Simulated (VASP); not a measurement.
All values below come from AM05 GGA, VASP's PBE PAW potentials (set 64) (plane waves; VASP).

Input for VASP

**POSCAR**
```
CdI2
1.0
  2.1538121874  -3.7305124325   0.0000000000
  2.1538121874   3.7305124325   0.0000000000
  0.0000000000   0.0000000000   8.5880877344
Cd I
1 2
Cartesian
  4.3076243748   0.0000000000   0.0000000000
  2.1538121874   1.2435066312   1.7158830477
  2.1538121874  -1.2435066312   6.8722046867
```

File KPOINTS:
```
Automatic mesh
0
Gamma
6 6 3
0 0 0
```

**INCAR**
```
SYSTEM=CdI2
PREC=Accurate; ENCUT=520; LREAL=F
LASPH=T
EDIFF=1E-7; NELM=100; ALGO=Normal
LMAXMIX=4
ISMEAR=0; SIGMA=0.05
GGA=AM
IBRION=2; NSW=30; ISIF=4
EDIFFG=-0.01
LWAVE=F; LCHARG=F
```

POTCAR, in this order: Cd I (PBE.64 set). Program: vasp_std.

Without a dispersion term in the relaxation, distances and binding between the weakly bound layers, chains or molecules are unreliable, and so is what depends on them.

Estimate the energy per atom (σ→0).

```json
{
 "energy per atom (σ→0)": "-1.888 eV/atom"
}
```

### OSZICAR
```
...
DAV:   4    -0.566461268099E+01    0.19000E-02   -0.37373E-03   707   0.457E-01    0.708E-02
DAV:   5    -0.566472092678E+01   -0.10825E-03   -0.31187E-04   617   0.153E-01    0.375E-02
DAV:   6    -0.566478130345E+01   -0.60377E-04   -0.41168E-05   643   0.340E-02    0.156E-02
DAV:   7    -0.566482637599E+01   -0.45073E-04   -0.39052E-05   651   0.384E-02    0.832E-03
DAV:   8    -0.566483505614E+01   -0.86802E-05   -0.88084E-06   694   0.171E-02    0.378E-03
DAV:   9    -0.566483618351E+01   -0.11274E-05   -0.10125E-06   718   0.743E-03    0.151E-03
DAV:  10    -0.566483619610E+01   -0.12595E-07   -0.33057E-08   570   0.142E-03
   6 F= -.56648362E+01 E0= -.56648362E+01  d E =-.254716E-02
```

The compound is CdI2 in the 1T layered structure. This cell is one point of a volume scan, at 1.03 of the reference volume. Symmetry was kept, so distortions that lower it aren't found.
